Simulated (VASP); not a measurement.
# ScGa3 (Pm-3m) in VASP: notebook

The runs below take ScGa3 through single point, with PBEsol.

All numbers are computed with VASP 6.6.1; they aren't measurements. Logs are shortened: lines on timing, memory, paths and dates and some standing lists are left out, and cuts for length are marked.

### Step 1. The cell of the first run

The structure is cubic, space group Pm-3m (No. 221). The conventional cell has a = 4.024 Å, b = 4.024 Å, c = 4.024 Å, α = 90.00°, β = 90.00°, γ = 90.00°. Sc (site symmetry m-3m) has 12 Ga at 2.85 Å within 3.7 Å. Within 3.7 Å of Ga (site symmetry 4/mmm) lie 4 Sc at 2.85 Å and 8 Ga at 2.85 Å.

### Step 2. Single point, PBEsol

Input file INCAR:

```
SYSTEM = ScGa3
ALGO = Normal
EDIFF = 1E-6
ENCUT = 500
GGA = PS
GGA_COMPAT = .FALSE.
ISIF = 2
ISMEAR = -1
LASPH = .TRUE.
LCHARG = .FALSE.
LREAL = .FALSE.
LWAVE = .FALSE.
NBANDS = 33
NELM = 120
PREC = Accurate
SIGMA = 0.1
```

Input file KPOINTS:

```
k-points
0
G
  6 6 6
  0 0 0
```

Input file POSCAR:

```
ScGa3
1.0
    4.0242776058      0.0000000000      0.0000000000
    0.0000000000      4.0242776058      0.0000000000
    0.0000000000      0.0000000000      4.0242776058
Sc Ga
1 3
Direct
    0.0000000000      0.0000000000      0.0000000000
    0.0000000000      0.5000000000      0.5000000000
    0.5000000000      0.0000000000      0.5000000000
    0.5000000000      0.5000000000      0.0000000000
```

Potentials or basis: VASP PAW PBE potentials, release 64 (Sc_sv, Ga_d).

Started as:

```sh
cat potpaw_PBE.64/Sc_sv/POTCAR potpaw_PBE.64/Ga_d/POTCAR > POTCAR
mpirun -np 1 vasp_std > vasp.out
```

OUTCAR:

```text
SYSTEM = ScGa3
   EDIFF = 1E-6
   ENCUT = 500
   GGA = PS
   ISIF = 2
   ISMEAR = -1
   LASPH = .TRUE.
   LREAL = .FALSE.
   NELM = 120
   PREC = Accurate

 ion  position               nearest neighbor table
   1  0.000  0.000  0.000-   2 2.85   3 2.85   4 2.85   2 2.85   3 2.85   2 2.85   4 2.85   2 2.85
                             3 2.85   4 2.85   3 2.85   4 2.85
   2  0.000  0.500  0.500-   1 2.85   3 2.85   4 2.85   1 2.85   4 2.85   1 2.85   3 2.85   1 2.85
                             3 2.85   4 2.85   4 2.85   3 2.85
   3  0.500  0.000  0.500-   1 2.85   2 2.85   4 2.85   1 2.85   4 2.85   2 2.85   4 2.85   4 2.85
                             1 2.85   2 2.85   1 2.85   2 2.85
   4  0.500  0.500  0.000-   1 2.85   2 2.85   3 2.85   2 2.85   3 2.85   1 2.85   3 2.85   3 2.85
                             1 2.85   2 2.85   2 2.85   1 2.85

  LATTYP: Found a simple cubic cell.
 ALAT       =     4.0242776058

  Lattice vectors:

 A1 = (   4.0242776058,   0.0000000000,   0.0000000000)
 A2 = (   0.0000000000,   4.0242776058,   0.0000000000)
 A3 = (   0.0000000000,   0.0000000000,   4.0242776058)

Analysis of symmetry for initial positions (statically):
=====================================================================
 Subroutine PRICEL returns:
 Original cell was already a primitive cell.

 Routine SETGRP: Setting up the symmetry group for a
 simple cubic supercell.

 Subroutine GETGRP returns: Found 48 space group operations
 (whereof 48 operations were pure point group operations)
 out of a pool of 48 trial point group operations.

The static configuration has the point symmetry O_h .

Analysis of symmetry for dynamics (positions and initial velocities):
=====================================================================
 Subroutine PRICEL returns:
 Original cell was already a primitive cell.

 Routine SETGRP: Setting up the symmetry group for a
 simple cubic supercell.

 Subroutine GETGRP returns: Found 48 space group operations
 (whereof 48 operations were pure point group operations)
 out of a pool of 48 trial point group operations.

The dynamic configuration has the point symmetry O_h .

 Subroutine INISYM returns: Found 48 space group operations
 (whereof 48 operations are pure point group operations),
 and found     1 'primitive' translations

----------------------------------------------------------------------------------------

                                     Primitive cell

  volume of cell :      65.1724

  direct lattice vectors                    reciprocal lattice vectors
     4.024277606  0.000000000  0.000000000     0.248491803  0.000000000  0.000000000
     0.000000000  4.024277606  0.000000000     0.000000000  0.248491803  0.000000000
     0.000000000  0.000000000  4.024277606     0.000000000  0.000000000  0.248491803

  length of vectors
     4.024277606  4.024277606  4.024277606     0.248491803  0.248491803  0.248491803

  position of ions in fractional coordinates (direct lattice)
     0.000000000  0.000000000  0.000000000
     0.000000000  0.500000000  0.500000000
     0.500000000  0.000000000  0.500000000
     0.500000000  0.500000000  0.000000000

  ion indices of the primitive-cell ions
   primitive index   ion index
                 1           1
                 2           2
                 3           3
                 4           4

----------------------------------------------------------------------------------------

 KPOINTS: k-points

Automatic generation of k-mesh.
 Grid dimensions read from file:
 generate k-points for:    6    6    6

 Generating k-lattice:

  Cartesian coordinates                     Fractional coordinates (reciprocal lattice)
     0.041415301  0.000000000  0.000000000     0.166666667  0.000000000  0.000000000
     0.000000000  0.041415301  0.000000000     0.000000000  0.166666667  0.000000000
     0.000000000  0.000000000  0.041415301     0.000000000  0.000000000  0.166666667

  Length of vectors
     0.041415301  0.041415301  0.041415301

  Shift w.r.t. Gamma in fractional coordinates (k-lattice)
     0.000000000  0.000000000  0.000000000

 Subroutine IBZKPT returns following result:
 ===========================================

 Found     20 irreducible k-points:

 Following reciprocal coordinates:
            Coordinates               Weight
  0.000000  0.000000  0.000000      1.000000
  0.166667  0.000000  0.000000      6.000000
  0.333333  0.000000  0.000000      6.000000
  0.500000  0.000000  0.000000      3.000000
  0.166667  0.166667  0.000000     12.000000
  0.333333  0.166667  0.000000     24.000000
[... 12 lines left out ...]
  0.500000  0.500000  0.333333      6.000000
  0.500000  0.500000  0.500000      1.000000
   k-points           NKPTS =     20   k-points in BZ     NKDIM =     20   number of bands    NBANDS=     33
   number of dos      NEDOS =    301   number of ions     NIONS =      4
   total plane-waves  NPLWV =  27000
   dimension x,y,z NGX =    30 NGY =   30 NGZ =   30
   dimension x,y,z NGXF=    60 NGYF=   60 NGZF=   60
   ions per type =               1   3
   NGX,Y,Z   is equivalent  to a cutoff of  12.39, 12.39, 12.39 a.u.
   NGXF,Y,Z  is equivalent  to a cutoff of  24.79, 24.79, 24.79 a.u.
 SYSTEM =  ScGa3
   PREC   = accura    normal or accurate (medium, high low for compatibility)
   ISTART =      0    job   : 0-new  1-cont  2-samecut
   ICHARG =      2    charge: 1-file 2-atom 10-const
   ISPIN  =      1    spin polarized calculation?
   LNONCOLLINEAR =      F non collinear calculations
   LSORBIT =      F    spin-orbit coupling
   LASPH  =      T    aspherical Exc in radial PAW
   ENCUT  =  500.0 eV  36.75 Ry    6.06 a.u.   7.34  7.34  7.34*2*pi/ulx,y,z
   NELM   =    120;   NELMIN=  2; NELMDL= -5     # of ELM steps
   EDIFF  = 0.1E-05   stopping-criterion for ELM
   LREAL  =      F    real-space projection
   EDIFFG = 0.1E-04   stopping-criterion for IOM
   NSW    =      0    number of steps for IOM
   IBRION =     -1    ionic relax: 0-MD 1-quasi-New 2-CG
   NFREE  =      0    steps in history (QN), initial steepest desc. (CG)
   ISIF   =      2    stress and relaxation
   ISYM   =      2    0-nonsym 1-usesym 2-fastsym
   POTIM  = 0.5000    time-step for ionic-motion
   TEBEG  =    0.0;   TEEND  =   0.0 temperature during run
   PSTRESS=    0.0 pullay stress
   NELECT =      50.0000    total number of electrons
   NUPDOWN=      -1.0000    fix difference up-down
   EMIN   =  10.00;   EMAX   =-10.00  energy-range for DOS
   EFERMI =   0.00;   METHOD = LEGACY
   ISMEAR =    -1;   SIGMA  =   0.10  broadening in eV -4-tet -1-fermi 0-gaus
   EFERMI_NEDOS =   21; number of points for ismear=-14 and -15
   IALGO  =     38    algorithm
   IMIX   =      4    mixing-type and parameters
     AMIX     =   0.40;   BMIX     =  1.00
     AMIX_MAG =   1.60;   BMIX_MAG =  1.00
  volume/ion in A,a.u.               =      16.29       109.95
  Fermi-wavevector in a.u.,A,eV,Ry     =   1.498685  2.832103 30.559439  2.246055
  Thomas-Fermi vector in A             =   2.610412
   LORBIT       =      0    0 simple, 1 ext, 2 COOP (PROOUT), +10 PAW based schemes
   GGA     = PS    functional components
   LHFCALC =     F    Hartree Fock is set to
   AEXX    =    0.0000 exact exchange contribution
   IVDW    =     0    specifies the selected vdW correction
   LEPSILON=     F    determine dielectric tensor
   LRPA    =     F    only Hartree local field effects (RPA)
 non-spin polarized calculation
  energy-cutoff  :      500.00
  volume of cell :       65.17
 maximum number of plane-waves:      1675
 NGX is ok and might be reduce to    30
   NGX = 15   NGY = 15   NGZ = 15

 number of electron      50.0000025 magnetization

 Free energy of the ion-electron system (eV)
  ---------------------------------------------------
  ext. energy  EPLUGINS =         0.00000000
  ---------------------------------------------------
  free energy    TOTEN  =       -18.90249150 eV

  energy without entropy =      -18.86160929  energy(sigma->0) =      -18.88205039

 E-fermi :   6.8290     XC(G=0): -11.8939

 val. band max:        6.7167472434   @ k =   0.3333   0.3333   0.0000
 cond. band min:       6.9985488243   @ k =   0.5000   0.3333   0.1667
 fundamental gap:      0.2818015809
 Fermi energy:         6.8289997853

 k-point     1 :       0.0000    0.0000    0.0000
  band No.  band energies     occupation
      1     -42.1353      2.00000
      2     -20.9262      2.00000
      3     -20.9262      2.00000
      4     -20.9262      2.00000
      5      -8.3974      2.00000
      6      -8.3639      2.00000
[... 25 lines left out ...]
     32      11.9502      0.00000
     33      11.9502      0.00000

 k-point     2 :       0.1667    0.0000    0.0000
  band No.  band energies     occupation
      1     -42.1349      2.00000
      2     -20.9370      2.00000
      3     -20.9259      2.00000
      4     -20.9259      2.00000
      5      -8.3705      2.00000
      6      -8.3559      2.00000
[... 25 lines left out ...]
     32      12.2122      0.00000
     33      12.2123      0.00000

 k-point     3 :       0.3333    0.0000    0.0000
  band No.  band energies     occupation
      1     -42.1341      2.00000
      2     -20.9585      2.00000
      3     -20.9252      2.00000
      4     -20.9252      2.00000
      5      -8.3386      2.00000
      6      -8.3053      2.00000
[... 25 lines left out ...]
     32      11.5484      0.00000
     33      11.9114      0.00000

 k-point     4 :       0.5000    0.0000    0.0000
  band No.  band energies     occupation
      1     -42.1336      2.00000
      2     -20.9691      2.00000
      3     -20.9248      2.00000
      4     -20.9248      2.00000
      5      -8.3291      2.00000
      6      -8.2618      2.00000
[... 25 lines left out ...]
     32      10.9408      0.00000
     33      11.2930      0.00000

 k-point     5 :       0.1667    0.1667    0.0000
  band No.  band energies     occupation
      1     -42.1345      2.00000
      2     -20.9374      2.00000
      3     -20.9352      2.00000
      4     -20.9255      2.00000
      5      -8.3505      2.00000
      6      -8.3366      2.00000
[... 460 lines left out ...]
 k-point    18 :       0.5000    0.3333    0.3333
  band No.  band energies     occupation
      1     -42.1312      2.00000
      2     -20.9584      2.00000
      3     -20.9494      2.00000
      4     -20.9474      2.00000
      5      -8.2810      2.00000
      6      -8.2522      2.00000
[... 25 lines left out ...]
     32      11.5409      0.00000
     33      14.4044      0.00000

 k-point    19 :       0.5000    0.5000    0.3333
  band No.  band energies     occupation
      1     -42.1308      2.00000
      2     -20.9566      2.00000
      3     -20.9566      2.00000
      4     -20.9469      2.00000
      5      -8.2660      2.00000
      6      -8.2647      2.00000
[... 25 lines left out ...]
     32      10.7145      0.00000
     33      15.8802      0.00000

 k-point    20 :       0.5000    0.5000    0.5000
  band No.  band energies     occupation
      1     -42.1305      2.00000
      2     -20.9548      2.00000
      3     -20.9548      2.00000
      4     -20.9548      2.00000
      5      -8.2825      2.00000
      6      -8.2825      2.00000
[... 25 lines left out ...]
     32      10.7299      0.00000
     33      17.7806      0.00000

------------------------ aborting loop because EDIFF is reached ----------------------------------------

  FORCE on cell =-STRESS in cart. coord.  units (eV):
  Direction    XX          YY          ZZ          XY          YZ          ZX
  --------------------------------------------------------------------------------------
  -------------------------------------------------------------------------------------
  Total        0.8087010      0.8087010      0.8087010      0.0000000     -0.0000000     -0.0000000
  in kB       19.8808417     19.8808417     19.8808417      0.0000000     -0.0000000     -0.0000000
  external PRESSURE =      19.8808417 kB  Pullay stress =       0.0000000 kB

 VOLUME and BASIS-vectors are now :
 -----------------------------------------------------------------------------
  energy-cutoff  :      500.00
  volume of cell :       65.17
      direct lattice vectors                 reciprocal lattice vectors
     4.024277606  0.000000000  0.000000000     0.248491803  0.000000000  0.000000000
     0.000000000  4.024277606  0.000000000     0.000000000  0.248491803  0.000000000
     0.000000000  0.000000000  4.024277606     0.000000000  0.000000000  0.248491803

 POSITION                                       TOTAL-FORCE (eV/Angst)
 -----------------------------------------------------------------------------------
      0.00000      0.00000      0.00000         0.000000      0.000000      0.000000
      0.00000      2.01214      2.01214         0.000000      0.000000      0.000000
      2.01214      0.00000      2.01214         0.000000      0.000000      0.000000
      2.01214      2.01214      0.00000         0.000000      0.000000      0.000000
 -----------------------------------------------------------------------------------
    total drift:                                0.000000      0.000000     -0.000000

  FREE ENERGIE OF THE ION-ELECTRON SYSTEM (eV)
  ---------------------------------------------------
  free  energy   TOTEN  =       -18.9024914974 eV

  energy  without entropy=      -18.8616092923  energy(sigma->0) =      -18.88205039
```

Wall time 38 s (1 thread of Intel Xeon Platinum 8375C at 2.90GHz (Ice Lake), shared host); peak memory 0.18 GiB.

What came out:

| Property | Result |
| --- | --- |
| Free energy | -18.9025 eV |
| Pressure | 2.0 GPa |
| Band gap on the k mesh | zero (bands 25 and 26 overlap by 3.69 eV) |

Levels at points of the mesh, in eV from the Fermi level:
```tsv
k point	band 23	band 24	band 25	band 26	band 27	band 28
(0.00, 0.00, 0.00)	-2.10	-2.10	-2.10	1.78	1.78	1.78
(0.50, 0.00, 0.00)	-1.82	-1.34	-1.07	1.50	1.50	1.89
(0.50, 0.50, 0.00)	-4.59	-0.53	-0.53	1.38	2.00	2.36
(0.50, 0.50, 0.50)	-4.84	-3.22	-3.22	-3.22	2.49	2.63
```

Caveat: the PAW data sets were made with another functional, which shifts forces and pressure a little.

### Step 3. Single point, PBEsol

This run uses another cell than the first one, of 16.63 Å³/atom.

Input file INCAR:

```
SYSTEM = ScGa3
PREC     = Accurate       ! precision mode
ENCUT    = 500            ! plane-wave cutoff, eV
EDIFF    = 1E-6           ! SCF threshold, eV
ISMEAR   = -1             ! smearing method
SIGMA    = 0.1            ! smearing width, eV
LREAL    = .False.        ! projectors in reciprocal space
LASPH    = .True.         ! aspherical terms in the spheres
NELM     = 120            ! most SCF steps
ALGO     = Normal         ! electronic algorithm
ISIF     = 2              ! what is computed and relaxed
LWAVE    = .False.        ! write WAVECAR
LCHARG   = .False.        ! write CHGCAR
GGA      = PS             ! functional
NBANDS   = 33             ! bands
GGA_COMPAT= .False.
```

Input file KPOINTS:

```
Automatic mesh
0
Gamma
  6 6 6
  0 0 0
```

Input file POSCAR:

```
ScGa3
1.0
    4.0514694956      0.0000000000      0.0000000000
    0.0000000000      4.0514694956      0.0000000000
    0.0000000000      0.0000000000      4.0514694956
Sc Ga
1 3
Direct
    0.0000000000      0.0000000000      0.0000000000
    0.0000000000      0.5000000000      0.5000000000
    0.5000000000      0.0000000000      0.5000000000
    0.5000000000      0.5000000000      0.0000000000
```

Potentials or basis: VASP PAW PBE potentials, release 64 (Sc_sv, Ga_d).

Started as:

```sh
cat potpaw_PBE.64/Sc_sv/POTCAR potpaw_PBE.64/Ga_d/POTCAR > POTCAR
mpirun -np 1 vasp_std > vasp.out
```

Run time: 40 s. Hardware: 1 thread of Intel Xeon Platinum 8375C at 2.90GHz (Ice Lake), shared host; peak memory 0.18 GiB.

It converged, with:

```yaml
Free_energy: -18.9112 eV
Pressure: 0.2 GPa
Band_gap_on_the_k_mesh: zero (bands 25 and 26 overlap by 3.58 eV)
```

Levels at points of the mesh, in eV from the Fermi level:
| k point | band 21 | band 22 | band 23 | band 24 | band 25 | band 26 | band 27 | band 28 | band 29 | band 30 |
| --- | --- | --- | --- | --- | --- | --- | --- | --- | --- | --- |
| (0.00, 0.00, 0.00) | -3.21 | -3.21 | -2.05 | -2.05 | -2.05 | 1.75 | 1.75 | 1.75 | 3.06 | 3.67 |
| (0.50, 0.00, 0.00) | -8.26 | -1.76 | -1.76 | -1.29 | -1.15 | 1.48 | 1.48 | 1.86 | 1.94 | 2.53 |
| (0.50, 0.50, 0.00) | -6.60 | -6.60 | -4.51 | -0.50 | -0.50 | 1.37 | 2.00 | 2.31 | 2.32 | 3.34 |
| (0.50, 0.50, 0.50) | -5.74 | -5.74 | -4.72 | -3.16 | -3.16 | -3.16 | 2.41 | 2.58 | 2.58 | 3.80 |

Caveat: the PAW data sets were made with another functional, which shifts forces and pressure a little.

(Continued in part 2 of 2.)

The gap in the log of VASP goes by the Fermi energy; the results here count the filled bands.